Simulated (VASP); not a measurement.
Computed with r2SCAN meta-GGA, VASP's PBE PAW potentials (set 64) (plane waves; VASP).

VASP ran on this input.

File KPOINTS:
```
Automatic mesh
0
Gamma
10 10 1
0 0 0
```

**INCAR**
```
# general
SYSTEM  = Rh(100) slab
PREC    = Normal
ENCUT   = 400
LREAL   = .FALSE.
LASPH   = .TRUE.

# electronic loop
EDIFF   = 1E-6
NELM    = 100
NELMIN  = 4
ALGO    = Normal
LMAXMIX = 4
LMIXTAU = .TRUE.

# smearing
ISMEAR  = 1
SIGMA   = 0.1

# functional
METAGGA = R2SCAN

# output
LWAVE   = .FALSE.
LCHARG  = .FALSE.
LORBIT  = 11
LVHAR   = .TRUE.

# other
LDIPOL  = .TRUE.
IDIPOL  = 3
DIPOL   = 0.5 0.5 0.5
```

POSCAR:
```
Rh(100) slab
26.433970
  0.1017805310   0.0000000000   0.0000000000
  0.0000000000   0.1017805310   0.0000000000
  0.0000000000   0.0000000000   1.0000000070
Rh
6
Direct
  0.0000000000   0.5000000000   0.3218243326
  0.5000000000   1.0000000000   0.3908348136
  0.0000000000   0.5000000000   0.4633323830
  0.5000000000   1.0000000000   0.5366676170
  0.0000000000   0.5000000000   0.6091651864
  0.5000000000   1.0000000000   0.6781756674
```

POTCAR, in this order: Rh_pv (PBE.64 set). Program: vasp_std. Read from the step before: WAVECAR.

The resulting files:

**OSZICAR**
```
       N       E                     dE             d eps       ncg     rms          rms(c)
DAV:   1    -0.142502103922E+03   -0.14250E+03   -0.70273E-06  1844   0.163E-02    0.435E-03
DAV:   2    -0.142502110915E+03   -0.69930E-05   -0.23557E-05  1822   0.386E-02    0.244E-02
DAV:   3    -0.142502101901E+03    0.90144E-05   -0.20171E-05  1706   0.337E-02    0.408E-03
DAV:   4    -0.142502104276E+03   -0.23749E-05   -0.22576E-06  1524   0.100E-02    0.807E-04
DAV:   5    -0.142502104910E+03   -0.63424E-06   -0.23732E-06  1556   0.814E-03
   1 F= -.14250210E+03 E0= -.14250404E+03  d E =0.582021E-02
```

OUTCAR:
```
------------------------ aborting loop because EDIFF is reached ----------------------------------------
  FORCE on cell =-STRESS in cart. coord.  units (eV):
  Direction    XX          YY          ZZ          XY          YZ          ZX
  --------------------------------------------------------------------------------------
  Total       -3.5179651     -3.5179651     -1.7654130      0.0000000      0.0000000      0.0000000
  in kB      -29.4567955    -29.4567955    -14.7822414      0.0000000      0.0000000      0.0000000
  external PRESSURE =     -24.5652775 kB  Pullay stress =       0.0000000 kB
  volume of cell :      191.34
      direct lattice vectors                 reciprocal lattice vectors
     2.690463503  0.000000000  0.000000000     0.371683169  0.000000000  0.000000000
     0.000000000  2.690463503  0.000000000     0.000000000  0.371683169  0.000000000
     0.000000000  0.000000000 26.433970184     0.000000000  0.000000000  0.037830110
 POSITION                                       TOTAL-FORCE (eV/Angst)
 -----------------------------------------------------------------------------------
      0.00000      1.34523      8.50709         0.000000     -0.000000      0.068748
      1.34523      0.00000     10.33132        -0.000000      0.000000      0.076401
      0.00000      1.34523     12.24771         0.000000     -0.000000      0.026541
      1.34523      0.00000     14.18626        -0.000000      0.000000     -0.026541
      0.00000      1.34523     16.10265         0.000000      0.000000     -0.076401
      1.34523      0.00000     17.92688         0.000000      0.000000     -0.068748
 -----------------------------------------------------------------------------------
    total drift:                                0.000000      0.000000      0.000000
  FREE ENERGIE OF THE ION-ELECTRON SYSTEM (eV)
  ---------------------------------------------------
  free  energy   TOTEN  =      -142.5021049099 eV

  energy  without entropy=     -142.5079251149  energy(sigma->0) =     -142.50404498

 total charge

# of ion       s       p       d       tot
------------------------------------------
    1        0.395   6.195   7.147  13.737
    2        0.429   6.308   7.080  13.817
    3        0.422   6.290   7.086  13.798
    4        0.422   6.290   7.086  13.798
    5        0.429   6.308   7.080  13.817
    6        0.395   6.195   7.147  13.737
--------------------------------------------------
tot          2.492  37.586  42.625  82.703
```
(Selected blocks of OUTCAR.)

This is a static run without spin polarisation, and its electronic loop converged. The atoms are not fully relaxed: forces of up to 0.076 eV/Å remain.

The cell is a thin slab with vacuum, built from Rh (fcc): (100) face.
